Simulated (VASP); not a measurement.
# Pb2SeS (an interface model) (l.n2r) in VASP: single point with LDA

Aim: the single point of Pb2SeS (an interface model) (l.n2r) with LDA.

Program: VASP 6.6.1. These are calculated values, not measurements. Logs are shortened: lines on timing, memory, paths and dates and some standing lists are left out, and cuts for length are marked.

## Step 1: Starting point

The cell holds a interface, 16 atoms: a = 4.203 Å, b = 4.203 Å, c = 23.771 Å, α = 90.00°, β = 90.00°, γ = 90.00°.

## Step 2: Single point, LDA

INCAR reads:

```
PREC = Accurate
ENCUT = 520
EDIFF = 1E-6
ISMEAR = 0
SIGMA = 0.05
LREAL = Auto
LASPH = True
NELM = 100
ALGO = Fast
ISIF = 2
LWAVE = False
LCHARG = False
GGA = CA
NBANDS = 94
```

KPOINTS reads:

```
Automatic mesh
0
Gamma
  6 6 2
```

POSCAR reads:

```
Pb2SeS
1.0
   -4.2027308560      0.0000000000      0.0000000000
    0.0000000000     -4.2027308560      0.0000000000
    0.0000000000      0.0000000000     23.7710393747
Pb S Se
8 4 4
Direct
    1.0000000000      0.0000000000      0.0002114327
    0.5000000000      0.5000000000      0.8789832633
    1.0000000000      0.0000000000      0.7557929394
    0.5000000000      0.5000000000      0.6344759559
    0.0000000000      0.0000000000      0.5099514114
    0.5000000000      0.5000000000      0.3803264908
    0.0000000000      0.0000000000      0.2541658697
    0.5000000000      0.5000000000      0.1246620177
    0.5000000000      0.5000000000      0.0016132813
    1.0000000000      0.0000000000      0.8783193161
    0.5000000000      0.5000000000      0.7564471728
    0.0000000000      0.0000000000      0.6330648246
    0.5000000000      0.5000000000      0.5078159925
    0.0000000000      0.0000000000      0.3814949447
    0.5000000000      0.5000000000      0.2529784951
    0.0000000000      0.0000000000      0.1267827096
```

Potentials or basis: VASP PAW LDA potentials, release 64 (Pb_d, S, Se).

Started as:

```bash
$ cat potpaw_LDA.64/Pb_d/POTCAR potpaw_LDA.64/S/POTCAR potpaw_LDA.64/Se/POTCAR > POTCAR
$ mpirun -np 1 vasp_std > vasp.out
```

OUTCAR:

```text
PREC = Accurate
   ENCUT = 520
   EDIFF = 1E-6
   ISMEAR = 0
   LREAL = Auto
   LASPH = True
   NELM = 100
   ISIF = 2
   GGA = CA

 ion  position               nearest neighbor table
   1  0.000  0.000  0.000-  10 2.90   9 2.97   9 2.97   9 2.97   9 2.97  16 3.01   2 4.14   2 4.14
                             2 4.14   2 4.14
   2  0.500  0.500  0.879-  11 2.91   9 2.92  10 2.97  10 2.97  10 2.97  10 2.97   1 4.14   1 4.14
                             1 4.14   1 4.14
   3  0.000  0.000  0.756-  10 2.91  12 2.92  11 2.97  11 2.97  11 2.97  11 2.97
   4  0.500  0.500  0.634-  11 2.90  12 2.97  12 2.97  12 2.97  12 2.97  13 3.01
   5  0.000  0.000  0.510-  12 2.93  13 2.97  13 2.97  13 2.97  13 2.97  14 3.05
   6  0.500  0.500  0.380-  14 2.97  14 2.97  14 2.97  14 2.97  15 3.03  13 3.03
   7  0.000  0.000  0.254-  15 2.97  15 2.97  15 2.97  15 2.97  14 3.03  16 3.03
   8  0.500  0.500  0.125-   9 2.92  16 2.97  16 2.97  16 2.97  16 2.97  15 3.05
   9  0.500  0.500  0.002-   2 2.92   8 2.92   1 2.97   1 2.97   1 2.97   1 2.97
  10  0.000  0.000  0.878-   1 2.90   3 2.91   2 2.97   2 2.97   2 2.97   2 2.97
  11  0.500  0.500  0.756-   4 2.90   2 2.91   3 2.97   3 2.97   3 2.97   3 2.97
  12  0.000  0.000  0.633-   3 2.92   5 2.93   4 2.97   4 2.97   4 2.97   4 2.97
  13  0.500  0.500  0.508-   5 2.97   5 2.97   5 2.97   5 2.97   4 3.01   6 3.03
  14  0.000  0.000  0.381-   6 2.97   6 2.97   6 2.97   6 2.97   7 3.03   5 3.05
  15  0.500  0.500  0.253-   7 2.97   7 2.97   7 2.97   7 2.97   6 3.03   8 3.05
  16  0.000  0.000  0.127-   8 2.97   8 2.97   8 2.97   8 2.97   1 3.01   7 3.03

  LATTYP: Found a simple tetragonal cell.
 ALAT       =     4.2027308560
 C/A-ratio  =     5.6560936660

  Lattice vectors:

 A1 = (  -4.2027308560,   0.0000000000,   0.0000000000)
 A2 = (   0.0000000000,  -4.2027308560,   0.0000000000)
 A3 = (   0.0000000000,   0.0000000000,  23.7710393747)

Analysis of symmetry for initial positions (statically):
=====================================================================
 Subroutine PRICEL returns:
 Original cell was already a primitive cell.

 Routine SETGRP: Setting up the symmetry group for a
 simple tetragonal supercell.

 Subroutine GETGRP returns: Found  8 space group operations
 (whereof  8 operations were pure point group operations)
 out of a pool of 16 trial point group operations.

The static configuration has the point symmetry C_4v.

Analysis of symmetry for dynamics (positions and initial velocities):
=====================================================================
 Subroutine PRICEL returns:
 Original cell was already a primitive cell.

 Routine SETGRP: Setting up the symmetry group for a
 simple tetragonal supercell.

 Subroutine GETGRP returns: Found  8 space group operations
[... 138 lines left out ...]
   NUPDOWN=      -1.0000    fix difference up-down
   EMIN   =  10.00;   EMAX   =-10.00  energy-range for DOS
   EFERMI =   0.00;   METHOD = LEGACY
   ISMEAR =     0;   SIGMA  =   0.05  broadening in eV -4-tet -1-fermi 0-gaus
   EFERMI_NEDOS =   21; number of points for ismear=-14 and -15
   IALGO  =     68    algorithm
   IMIX   =      4    mixing-type and parameters
     AMIX     =   0.40;   BMIX     =  1.00
     AMIX_MAG =   1.60;   BMIX_MAG =  1.00
  volume/ion in A,a.u.               =      26.24       177.09
  Fermi-wavevector in a.u.,A,eV,Ry     =   1.186892  2.242900 19.166685  1.408712
  Thomas-Fermi vector in A             =   2.323055
   LORBIT       =      0    0 simple, 1 ext, 2 COOP (PROOUT), +10 PAW based schemes
   GGA     = CA    functional components
   LHFCALC =     F    Hartree Fock is set to
   AEXX    =    0.0000 exact exchange contribution
   IVDW    =     0    specifies the selected vdW correction
   LEPSILON=     F    determine dielectric tensor
   LRPA    =     F    only Hartree local field effects (RPA)
 non-spin polarized calculation
 RMM-DIIS sequential band-by-band and
 Gauss-broadening in eV      SIGMA  =   0.05
  energy-cutoff  :      520.00
  volume of cell :      419.87
 maximum number of plane-waves:     11376
 NGX is ok and might be reduce to    32
   NGX = 15   NGY = 15   NGZ = 89

 number of electron     159.9999985 magnetization

 Free energy of the ion-electron system (eV)
  ---------------------------------------------------
  ext. energy  EPLUGINS =         0.00000000
  ---------------------------------------------------
  free energy    TOTEN  =       -77.70817096 eV

  energy without entropy =      -77.70508293  energy(sigma->0) =      -77.70662695

 E-fermi :   5.8717     XC(G=0): -10.1269

 val. band max:        5.8656348371   @ k =   0.5000   0.0000   0.0000
 cond. band min:       5.8777642743   @ k =   0.5000   0.0000   0.0000
 fundamental gap:      0.0121294372
 Fermi energy:         5.8717338505

 k-point     1 :       0.0000    0.0000    0.0000
  band No.  band energies     occupation
      1     -11.2774      2.00000
      2     -11.2257      2.00000
      3     -11.1866      2.00000
      4     -11.1636      2.00000
      5     -11.1502      2.00000
      6     -11.1394      2.00000
[... 1889 lines left out ...]
     91       9.9992      0.00000
     92       9.9996      0.00000
 [bands above 92 left out]

------------------------ aborting loop because EDIFF is reached ----------------------------------------

  FORCE on cell =-STRESS in cart. coord.  units (eV):
  Direction    XX          YY          ZZ          XY          YZ          ZX
  --------------------------------------------------------------------------------------
  -------------------------------------------------------------------------------------
  Total        0.4606981      0.4606981      0.0053795      0.0000000      0.0000000      0.0000000
  in kB        1.7579870      1.7579870      0.0205278      0.0000000      0.0000000      0.0000000
  external PRESSURE =       1.1788340 kB  Pullay stress =       0.0000000 kB

 VOLUME and BASIS-vectors are now :
 -----------------------------------------------------------------------------
  energy-cutoff  :      520.00
  volume of cell :      419.87
      direct lattice vectors                 reciprocal lattice vectors
    -4.202730856  0.000000000  0.000000000    -0.237940528  0.000000000  0.000000000
     0.000000000 -4.202730856  0.000000000     0.000000000 -0.237940528  0.000000000
     0.000000000  0.000000000 23.771039375     0.000000000  0.000000000  0.042067996

 POSITION                                       TOTAL-FORCE (eV/Angst)
 -----------------------------------------------------------------------------------
      0.00000      0.00000      0.00503        -0.000000     -0.000000     -0.018000
     -2.10137     -2.10137     20.89435        -0.000000      0.000000     -0.007112
      0.00000      0.00000     17.96598        -0.000000     -0.000000     -0.010146
     -2.10137     -2.10137     15.08215        -0.000000      0.000000      0.002081
      0.00000      0.00000     12.12208         0.000000     -0.000000      0.001866
     -2.10137     -2.10137      9.04076        -0.000000     -0.000000      0.010483
[... 8 lines left out ...]
     -2.10137     -2.10137      6.01356        -0.000000      0.000000      0.002212
      0.00000      0.00000      3.01376        -0.000000     -0.000000     -0.004642
 -----------------------------------------------------------------------------------
    total drift:                               -0.000000      0.000000     -0.027213

  FREE ENERGIE OF THE ION-ELECTRON SYSTEM (eV)
  ---------------------------------------------------
  free  energy   TOTEN  =       -77.7081709618 eV

  energy  without entropy=      -77.7050829346  energy(sigma->0) =      -77.70662695
```

OSZICAR:

```text
N       E                     dE             d eps       ncg     rms          rms(c)
DAV:   1     0.201289247736E+04    0.20129E+04   -0.70991E+04  3760   0.184E+03
DAV:   2     0.260914335404E+03   -0.17520E+04   -0.17099E+04  3792   0.513E+02
DAV:   3    -0.501216418242E+02   -0.31104E+03   -0.29535E+03  4598   0.242E+02
[... 11 lines left out ...]
RMM:  15    -0.777081609707E+02    0.43157E-07   -0.22167E-04  5336   0.343E-02    0.618E-02
RMM:  16    -0.777081684569E+02   -0.74863E-05   -0.77869E-05  4333   0.151E-02    0.777E-03
RMM:  17    -0.777081696364E+02   -0.11794E-05   -0.24350E-05  3720   0.104E-02    0.151E-02
RMM:  18    -0.777081707000E+02   -0.10636E-05   -0.13559E-05  2990   0.527E-03    0.113E-02
RMM:  19    -0.777081709618E+02   -0.26178E-06   -0.60112E-06  2980   0.473E-03
   1 F= -.77708171E+02 E0= -.77706627E+02  d E =-.308803E-02
```

stdout:

```text
POSCAR found type information on POSCAR PbS Se
 POSCAR found :  3 types and      16 ions
 scaLAPACK will be used
 LDA part: xc-table for (Slater(with rela. corr.)+CA(PZ))
 , standard interpolation
 POSCAR, INCAR and KPOINTS ok, starting setup
 FFT: planning ... GRIDC
 FFT: planning ... GRID_SOFT
 FFT: planning ... GRID
 WAVECAR not read
 entering main loop
```

Run time: 12 min. Hardware: 1 thread of AMD EPYC 9R45 (Zen 5), shared host; peak memory 0.6 GiB.

What came out:

- Free energy: -77.7082 eV
- Pressure: 0.1 GPa
- Largest force: 0.018 eV/Å
- Band gap on the k mesh: 0.01 eV, direct

Forces on the atoms (eV/Å):
```
Pb   0.000  0.000 -0.018
Pb   0.000  0.000 -0.007
Pb   0.000  0.000 -0.010
Pb   0.000  0.000  0.002
Pb   0.000  0.000  0.002
Pb   0.000  0.000  0.010
Pb   0.000  0.000  0.008
Pb   0.000  0.000  0.013
S    0.000  0.000 -0.005
S    0.000  0.000  0.001
S    0.000  0.000 -0.002
S    0.000  0.000  0.004
Se   0.000  0.000  0.002
Se   0.000  0.000  0.001
Se   0.000  0.000  0.002
Se   0.000  0.000 -0.005
```

Levels at points of the mesh, in eV from the valence-band top:
| k point | band 77 | band 78 | band 79 | band 80 | band 81 | band 82 | band 83 | band 84 |
| --- | --- | --- | --- | --- | --- | --- | --- | --- |
| (0.00, 0.00, 0.00) | -1.92 | -1.91 | -1.41 | -1.35 | 2.26 | 2.26 | 2.63 | 2.68 |
| (0.50, 0.00, 0.00) | -0.56 | -0.56 | 0.00 | 0.00 | 0.01 | 0.01 | 0.68 | 0.68 |
| (0.50, 0.50, 0.00) | -2.57 | -2.57 | -1.04 | -1.04 | 1.81 | 1.81 | 3.41 | 3.41 |
| (0.00, 0.00, 0.50) | -2.21 | -1.86 | -1.16 | -1.05 | 1.77 | 1.82 | 3.29 | 3.44 |
| (0.50, 0.00, 0.50) | -0.43 | -0.42 | -0.20 | -0.20 | 0.25 | 0.25 | 0.32 | 0.32 |
| (0.50, 0.50, 0.50) | -1.69 | -1.68 | -1.54 | -1.54 | 2.44 | 2.44 | 2.56 | 2.56 |

Caveat: spin-orbit coupling is left out, which as a rule narrows the gap of such compounds by several tenths of an eV.
